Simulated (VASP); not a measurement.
A convergence study with VASP on SnO₂ (rutile): one setting is varied, all else stays as given below, so the limit is that of these other settings.

```
SnO2
1.0
    4.74000     0.00000     0.00000
    0.00000     4.74000     0.00000
    0.00000     0.00000     3.19000
Sn O
2 4
Cartesian
  0.00000   0.00000   0.00000
  2.37000   2.37000   1.59500
  1.45518   1.45518   0.00000
  3.82518   0.91482   1.59500
  0.91482   3.82518   1.59500
  3.28482   3.28482   0.00000
```

All values below come from PBEsol GGA, VASP's PBE PAW potentials (set 64) (plane waves; VASP). The tightest run used: 700 eV cut-off, 10×10×16 Γ-centred mesh, Gaussian smearing of 0.050 eV, potentials Sn_d O.

| setting | E (eV/atom) | pressure (GPa) | largest force (eV/Å) | irreducible k-points |
|---|---|---|---|---|
| 1×1×1 mesh | -5.0043 | 6.68 | 0.401 | 1 |
| 1×1×2 mesh | -6.4581 | 0.18 | 0.093 | 2 |
| 2×2×3 mesh | -6.5936 | 4.37 | 0.190 | 6 |

Question: These are the cheaper rows. Estimate the results at 10×10×16 mesh, and how far the last row shown lies from them.

Answer: 
```json
[
 {"quantity": "E (eV/atom)", "tightest run": "-6.6103", "last row shown is off by": "0.0167"},
 {"quantity": "pressure (GPa)", "tightest run": "4.71", "last row shown is off by": "-0.34"},
 {"quantity": "largest force (eV/Å)", "tightest run": "0.201", "last row shown is off by": "-0.010"}
]
```

The compound is SnO2 in the rutile structure. The cell was not relaxed at this level.
